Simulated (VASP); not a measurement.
# CeB2Ir2C (P1) in VASP: single point with r2SCAN+U

Aim: the single point of CeB2Ir2C with r2SCAN+U.

All numbers are computed with VASP 6.6.1; they aren't measurements. Logs are shortened: lines on timing, memory, paths and dates and some standing lists are left out, and cuts for length are marked.

### Step 1. The cell of the first run

The typed cell holds 6 atoms: a = 3.832 Å, b = 3.832 Å, c = 5.825 Å, α = 70.77°, β = 70.79°, γ = 89.99°.

### Step 2. Single point, r2SCAN+U

The input, POSCAR:

```
CeB2Ir2C
1.0
    0.0003670000      3.8316040000     -0.0001670000
    3.8318340000      0.0003670000     -0.0009760000
    1.9174130000      1.9162090000     -5.1563500000
Ir C B Ce
2 1 2 1
Direct
    0.7675800000      0.2846640000      0.5089960000
    0.2319750000      0.7382820000      0.4992410000
    0.9702350000      0.9912350000      0.0015510000
    0.1644920000      0.1430070000      0.7149910000
    0.8497400000      0.8667500000      0.2759270000
    0.5243980000      0.4559490000      0.0018260000
```

The input, INCAR.step1:

```
  PREC = Accurate
  ENCUT = 520
  ISMEAR = -1
  SIGMA = 0.1
  LREAL = F
  LASPH = T
  NELM = 150
  LMAXMIX = 6
  LDAU = T
  LDAUTYPE = 1
  LDAUL = -1 -1 -1 3
  LDAUU = 0 0 0 5.96
  LDAUJ = 0 0 0 0.8
  NBANDS = 29
  GGA = PE
  ALGO = Normal
  EDIFF = 1E-4
  LWAVE = T
  LCHARG = F
```

The input, INCAR.step2:

```
  PREC = Accurate
  ENCUT = 520
  EDIFF = 1E-6
  ISMEAR = -1
  SIGMA = 0.1
  LREAL = F
  LASPH = T
  NELM = 150
  ALGO = Normal
  ISIF = 2
  LWAVE = F
  LCHARG = F
  LMAXMIX = 6
  LDAU = T
  LDAUTYPE = 1
  LDAUL = -1 -1 -1 3
  LDAUU = 0 0 0 5.96
  LDAUJ = 0 0 0 0.8
  LDAUPRINT = 1
  METAGGA = R2SCAN
  LMIXTAU = T
  NBANDS = 29
  ISTART = 1
```

The input, KPOINTS:

```
Automatic mesh
0
Gamma
  5 5 4
  0.5 0.5 0
```

Potentials or basis: VASP PAW PBE potentials, release 64 (Ir, C, B, Ce).

On the command line:

```sh
> cat potpaw_PBE.64/Ir/POTCAR potpaw_PBE.64/C/POTCAR potpaw_PBE.64/B/POTCAR potpaw_PBE.64/Ce/POTCAR > POTCAR
> cp INCAR.step1 INCAR
> mpirun -np 1 vasp_std > vasp.out
> cp INCAR.step2 INCAR
> mpirun -np 1 vasp_std > vasp.out
```

OUTCAR:

```text
PREC = Accurate
   ENCUT = 520
   EDIFF = 1E-6
   ISMEAR = -1
   LREAL = F
   LASPH = T
   NELM = 150
   ISIF = 2
   METAGGA = R2SCAN
   ISTART = 1

 ion  position               nearest neighbor table
   1  0.768  0.285  0.509-   5 2.15   4 2.20   4 2.20   5 2.38   2 2.46   2 2.69   2 2.75   2 2.96
                             6 3.00   6 3.25   6 3.26
   2  0.232  0.738  0.499-   4 2.18   5 2.22   5 2.26   4 2.26   1 2.46   1 2.69   1 2.75   1 2.96
                             6 3.13   6 3.14   6 3.28
   3  0.970  0.991  0.002-   5 1.42   4 1.49   6 2.47
   4  0.164  0.143  0.715-   3 1.49   2 2.18   1 2.20   1 2.20   2 2.26
   5  0.850  0.867  0.276-   3 1.42   1 2.15   2 2.22   2 2.26   1 2.38
   6  0.524  0.456  0.002-   3 2.47   1 3.00   2 3.13   2 3.14   1 3.25   1 3.26   2 3.28

  LATTYP: Found a triclinic cell.
 ALAT       =     3.8316040212
 B/A-ratio  =     1.4141205598
 C/A-ratio  =     2.5118410145
 COS(alpha) =     0.0001092706
 COS(beta)  =     0.5972393765
 COS(gamma) =     0.7070178080

  Lattice vectors:

 A1 = (   0.0003670000,   3.8316040000,  -0.0001670000)
 A2 = (  -3.8314670000,   3.8312370000,   0.0008090000)
 A3 = (   5.7469890000,   5.7477330000,   5.1540640000)

Analysis of symmetry for initial positions (statically):
=====================================================================
 Subroutine PRICEL returns:
 Original cell was already a primitive cell.

 Routine SETGRP: Setting up the symmetry group for a
 triclinic supercell.

 Subroutine GETGRP returns: Found  1 space group operations
 (whereof  1 operations were pure point group operations)
 out of a pool of  2 trial point group operations.

The static configuration has the point symmetry C_1 .

Analysis of symmetry for dynamics (positions and initial velocities):
=====================================================================
 Subroutine PRICEL returns:
 Original cell was already a primitive cell.

 Routine SETGRP: Setting up the symmetry group for a
 triclinic supercell.

 Subroutine GETGRP returns: Found  1 space group operations
 (whereof  1 operations were pure point group operations)
 out of a pool of  2 trial point group operations.

The dynamic configuration has the point symmetry C_1 .

 Subroutine INISYM returns: Found  1 space group operations
 (whereof  1 operations are pure point group operations),
 and found     1 'primitive' translations

----------------------------------------------------------------------------------------

                                     Primitive cell

  volume of cell :      75.6975

  direct lattice vectors                    reciprocal lattice vectors
     0.000367000  3.831604000 -0.000167000    -0.000000293  0.260991532  0.096989879
     3.831834000  0.000367000 -0.000976000     0.260996359 -0.000020769  0.097045006
     1.917413000  1.916209000 -5.156350000    -0.000049402 -0.000008449 -0.193957143

  length of vectors
     3.831604021  3.831834142  5.825484947     0.278430631  0.278454365  0.193957149

  position of ions in fractional coordinates (direct lattice)
     0.767580000  0.284664000  0.508996000
     0.231975000  0.738282000  0.499241000
     0.970235000  0.991235000  0.001551000
     0.164492000  0.143007000  0.714991000
     0.849740000  0.866750000  0.275927000
     0.524398000  0.455949000  0.001826000

  ion indices of the primitive-cell ions
   primitive index   ion index
                 1           1
                 2           2
                 3           3
                 4           4
                 5           5
                 6           6

----------------------------------------------------------------------------------------

 KPOINTS: Automatic mesh
[... 63 lines left out ...]
   LNONCOLLINEAR =      F non collinear calculations
   LSORBIT =      F    spin-orbit coupling
   LASPH  =      T    aspherical Exc in radial PAW
   ENCUT  =  520.0 eV  38.22 Ry    6.18 a.u.   7.12  7.12 10.83*2*pi/ulx,y,z
   NELM   =    150;   NELMIN=  2; NELMDL=  0     # of ELM steps
   EDIFF  = 0.1E-05   stopping-criterion for ELM
   LREAL  =      F    real-space projection
   EDIFFG = 0.1E-04   stopping-criterion for IOM
   NSW    =      0    number of steps for IOM
   IBRION =     -1    ionic relax: 0-MD 1-quasi-New 2-CG
   NFREE  =      0    steps in history (QN), initial steepest desc. (CG)
   ISIF   =      2    stress and relaxation
   ISYM   =      2    0-nonsym 1-usesym 2-fastsym
   POTIM  = 0.5000    time-step for ionic-motion
   TEBEG  =    0.0;   TEEND  =   0.0 temperature during run
   PSTRESS=    0.0 pullay stress
   NELECT =      40.0000    total number of electrons
   NUPDOWN=      -1.0000    fix difference up-down
   EMIN   =  10.00;   EMAX   =-10.00  energy-range for DOS
   EFERMI =   0.00;   METHOD = LEGACY
   ISMEAR =    -1;   SIGMA  =   0.10  broadening in eV -4-tet -1-fermi 0-gaus
   EFERMI_NEDOS =   21; number of points for ismear=-14 and -15
   IALGO  =     38    algorithm
   IMIX   =      4    mixing-type and parameters
     AMIX     =   0.40;   BMIX     =  1.00
     AMIX_MAG =   1.60;   BMIX_MAG =  1.00
  volume/ion in A,a.u.               =      12.62        85.14
  Fermi-wavevector in a.u.,A,eV,Ry     =   1.323532  2.501112 23.833814  1.751736
  Thomas-Fermi vector in A             =   2.453133
   LORBIT       =      0    0 simple, 1 ext, 2 COOP (PROOUT), +10 PAW based schemes
 LDA+U is selected, type is set to LDAUTYPE =  1
   angular momentum for each species LDAUL =    -1   -1   -1    3
   U (eV)           for each species LDAUU =   0.0  0.0  0.0  6.0
   J (eV)           for each species LDAUJ =   0.0  0.0  0.0  0.8
   METAGGA = R2SCAN    functional components
   LHFCALC =     F    Hartree Fock is set to
   AEXX    =    0.0000 exact exchange contribution
   IVDW    =     0    specifies the selected vdW correction
   LEPSILON=     F    determine dielectric tensor
   LRPA    =     F    only Hartree local field effects (RPA)
 non-spin polarized calculation
  energy-cutoff  :      520.00
  volume of cell :       75.70
 maximum number of plane-waves:      2050
   NGX = 15   NGY = 15   NGZ = 21

atom =   6  type =  4  l = 3

 onsite density matrix

spin component  1

  0.0571 -0.0009 -0.0564  0.0003  0.0065  0.0010  0.0050
 -0.0009  0.0142  0.0030  0.0005 -0.0015 -0.0003  0.0003
 -0.0564  0.0030  0.1043  0.0008 -0.0065 -0.0005 -0.0070
  0.0003  0.0005  0.0008  0.0113 -0.0024  0.0002  0.0000
  0.0065 -0.0015 -0.0065 -0.0024  0.0929 -0.0013  0.0432
  0.0010 -0.0003 -0.0005  0.0002 -0.0013  0.0321  0.0002
  0.0050  0.0003 -0.0070  0.0000  0.0432  0.0002  0.0455

spin component  2

  0.0571 -0.0009 -0.0564  0.0003  0.0065  0.0010  0.0050
 -0.0009  0.0142  0.0030  0.0005 -0.0015 -0.0003  0.0003
 -0.0564  0.0030  0.1043  0.0008 -0.0065 -0.0005 -0.0070
  0.0003  0.0005  0.0008  0.0113 -0.0024  0.0002  0.0000
  0.0065 -0.0015 -0.0065 -0.0024  0.0929 -0.0013  0.0432
  0.0010 -0.0003 -0.0005  0.0002 -0.0013  0.0321  0.0002
  0.0050  0.0003 -0.0070  0.0000  0.0432  0.0002  0.0455

 occupancies and eigenvectors

  o =  0.0110  v = -0.0680 -0.0653 -0.0494  0.9849  0.0854 -0.0019 -0.1067  0.0000  0.0000  0.0000  0.0000  0.0000  0.0000  0.0000      0.0000  0.0000  0.0000  0.0000  0.0000  0.0000  0.0000  0.0000  0.0000  0.0000  0.0000  0.0000  0.0000  0.0000
  o =  0.0110  v =  0.0000  0.0000  0.0000  0.0000  0.0000  0.0000  0.0000 -0.0680 -0.0653 -0.0494  0.9849  0.0854 -0.0019 -0.1067      0.0000  0.0000  0.0000  0.0000  0.0000  0.0000  0.0000  0.0000  0.0000  0.0000  0.0000  0.0000  0.0000  0.0000
  o =  0.0137  v =  0.1391 -0.9638  0.1227 -0.0221 -0.1053 -0.0273  0.1560  0.0000  0.0000  0.0000  0.0000  0.0000  0.0000  0.0000      0.0000  0.0000  0.0000  0.0000  0.0000  0.0000  0.0000  0.0000  0.0000  0.0000  0.0000  0.0000  0.0000  0.0000
  o =  0.0137  v =  0.0000  0.0000  0.0000  0.0000  0.0000  0.0000  0.0000  0.1391 -0.9638  0.1227 -0.0221 -0.1053 -0.0273  0.1560      0.0000  0.0000  0.0000  0.0000  0.0000  0.0000  0.0000  0.0000  0.0000  0.0000  0.0000  0.0000  0.0000  0.0000
  o =  0.0195  v = -0.6954 -0.2477 -0.4656 -0.1509  0.2416  0.0690 -0.3904  0.0000  0.0000  0.0000  0.0000  0.0000  0.0000  0.0000      0.0000  0.0000  0.0000  0.0000  0.0000  0.0000  0.0000  0.0000  0.0000  0.0000  0.0000  0.0000  0.0000  0.0000
  o =  0.0195  v =  0.0000  0.0000  0.0000  0.0000  0.0000  0.0000  0.0000 -0.6954 -0.2477 -0.4656 -0.1509  0.2416  0.0690 -0.3904      0.0000  0.0000  0.0000  0.0000  0.0000  0.0000  0.0000  0.0000  0.0000  0.0000  0.0000  0.0000  0.0000  0.0000
  o =  0.0205  v =  0.0000  0.0000  0.0000  0.0000  0.0000  0.0000  0.0000  0.4318 -0.0696  0.2652 -0.0786  0.4241  0.0349 -0.7423      0.0000  0.0000  0.0000  0.0000  0.0000  0.0000  0.0000  0.0000  0.0000  0.0000  0.0000  0.0000  0.0000  0.0000
  o =  0.0205  v =  0.4318 -0.0696  0.2652 -0.0786  0.4241  0.0349 -0.7423  0.0000  0.0000  0.0000  0.0000  0.0000  0.0000  0.0000      0.0000  0.0000  0.0000  0.0000  0.0000  0.0000  0.0000  0.0000  0.0000  0.0000  0.0000  0.0000  0.0000  0.0000
  o =  0.0322  v =  0.0000  0.0000  0.0000  0.0000  0.0000  0.0000  0.0000 -0.0310  0.0068 -0.0352 -0.0143  0.0230 -0.9965 -0.0634      0.0000  0.0000  0.0000  0.0000  0.0000  0.0000  0.0000  0.0000  0.0000  0.0000  0.0000  0.0000  0.0000  0.0000
  o =  0.0322  v = -0.0310  0.0068 -0.0352 -0.0143  0.0230 -0.9965 -0.0634  0.0000  0.0000  0.0000  0.0000  0.0000  0.0000  0.0000      0.0000  0.0000  0.0000  0.0000  0.0000  0.0000  0.0000  0.0000  0.0000  0.0000  0.0000  0.0000  0.0000  0.0000
  o =  0.1134  v =  0.0000  0.0000  0.0000  0.0000  0.0000  0.0000  0.0000  0.2026 -0.0012 -0.3346  0.0167 -0.7977  0.0160 -0.4584      0.0000  0.0000  0.0000  0.0000  0.0000  0.0000  0.0000  0.0000  0.0000  0.0000  0.0000  0.0000  0.0000  0.0000
  o =  0.1134  v =  0.2026 -0.0012 -0.3346  0.0167 -0.7977  0.0160 -0.4584  0.0000  0.0000  0.0000  0.0000  0.0000  0.0000  0.0000      0.0000  0.0000  0.0000  0.0000  0.0000  0.0000  0.0000  0.0000  0.0000  0.0000  0.0000  0.0000  0.0000  0.0000
  o =  0.1472  v = -0.5138  0.0235  0.7630  0.0092 -0.3263 -0.0047 -0.2161  0.0000  0.0000  0.0000  0.0000  0.0000  0.0000  0.0000      0.0000  0.0000  0.0000  0.0000  0.0000  0.0000  0.0000  0.0000  0.0000  0.0000  0.0000  0.0000  0.0000  0.0000
  o =  0.1472  v =  0.0000  0.0000  0.0000  0.0000  0.0000  0.0000  0.0000 -0.5138  0.0235  0.7630  0.0092 -0.3263 -0.0047 -0.2161      0.0000  0.0000  0.0000  0.0000  0.0000  0.0000  0.0000  0.0000  0.0000  0.0000  0.0000  0.0000  0.0000  0.0000

 number of electron      40.0000000 magnetization

 Free energy of the ion-electron system (eV)
  ---------------------------------------------------
  ext. energy  EPLUGINS =         0.00000000
  ---------------------------------------------------
  free energy    TOTEN  =      -161.64364948 eV

  energy without entropy =     -161.55229894  energy(sigma->0) =     -161.59797421

 E-fermi :   8.9492     XC(G=0): -13.4128

 val. band max:        8.9223314205   @ k =  -0.3000   0.3000   0.0000
 cond. band min:       8.9529326157   @ k =   0.5000   0.5000   0.2500
 fundamental gap:      0.0306011952
 Fermi energy:         8.9492159154

 k-point     1 :       0.1000    0.1000    0.0000
  band No.  band energies     occupation
      1     -28.0412      2.00000
      2     -10.2159      2.00000
      3     -10.1978      2.00000
      4     -10.0802      2.00000
      5      -4.9782      2.00000
      6      -1.2552      2.00000
[... 757 lines left out ...]
     28      10.7628      0.00000
     29      11.8953      0.00000

 [... further k-points ...]
[... 5 lines left out ...]
  --------------------------------------------------------------------------------------
  -------------------------------------------------------------------------------------
  Total        2.3984362      2.8442251      6.4557015      1.5101460     -0.2280435      1.2008055
  in kB       50.7641635     60.1995185    136.6383151     31.9630345     -4.8266601     25.4156805
  external PRESSURE =      82.5339991 kB  Pullay stress =       0.0000000 kB

 VOLUME and BASIS-vectors are now :
 -----------------------------------------------------------------------------
  energy-cutoff  :      520.00
  volume of cell :       75.70
      direct lattice vectors                 reciprocal lattice vectors
     0.000367000  3.831604000 -0.000167000    -0.000000293  0.260991532  0.096989879
     3.831834000  0.000367000 -0.000976000     0.260996359 -0.000020769  0.097045006
     1.917413000  1.916209000 -5.156350000    -0.000049402 -0.000008449 -0.193957143

 POSITION                                       TOTAL-FORCE (eV/Angst)
 -----------------------------------------------------------------------------------
      2.06702      3.91651     -2.62497        -3.510627     -2.264415      0.530286
      3.78631      1.84576     -2.57502         2.989662      2.307851      0.048675
      3.80158      3.72089     -0.00913        -0.237608      0.712917      1.928136
      1.91897      2.00039     -3.68691        -0.543180     -0.057181      0.773348
      3.85062      3.78492     -1.42376         0.298710      0.104432     -3.178148
      1.75081      2.01295     -0.00995         1.003043     -0.803604     -0.102297
 -----------------------------------------------------------------------------------
    total drift:                               -0.000005     -0.000162     -0.000146

  FREE ENERGIE OF THE ION-ELECTRON SYSTEM (eV)
  ---------------------------------------------------
  free  energy   TOTEN  =      -161.6436494782 eV

  energy  without entropy=     -161.5522989386  energy(sigma->0) =     -161.59797421
```

Run time: 15 min. Hardware: 1 thread of Intel Xeon Platinum 8375C at 2.90GHz (Ice Lake), shared host; peak memory 0.3 GiB.

Results:

```
Free energy            : -161.6436 eV
Pressure               : 8.3 GPa
Largest force          : 4.211 eV/Å
Band gap on the k mesh : zero (band 20 reaches 9.24 eV, above the bottom of band 21 at 8.31 eV)
```

Forces in eV/Å, atoms in the order of the input:
```
Ir  -3.511 -2.264  0.530
Ir   2.990  2.308  0.049
C   -0.238  0.713  1.928
B   -0.543 -0.057  0.773
B    0.299  0.104 -3.178
Ce   1.003 -0.804 -0.102
```

Eigenvalues of the final occupation matrices:
```tsv
site	spin	trace	eigenvalues
site 6 f	1	0.36	0.01 0.01 0.02 0.02 0.03 0.11 0.15
site 6 f	2	0.36	0.01 0.01 0.02 0.02 0.03 0.11 0.15
```

Caveat: the PAW data sets were made with another functional, which shifts forces and pressure a little; spin-orbit coupling is left out, which moves the levels of the heavy elements; U without spin polarisation on a metal has little footing.
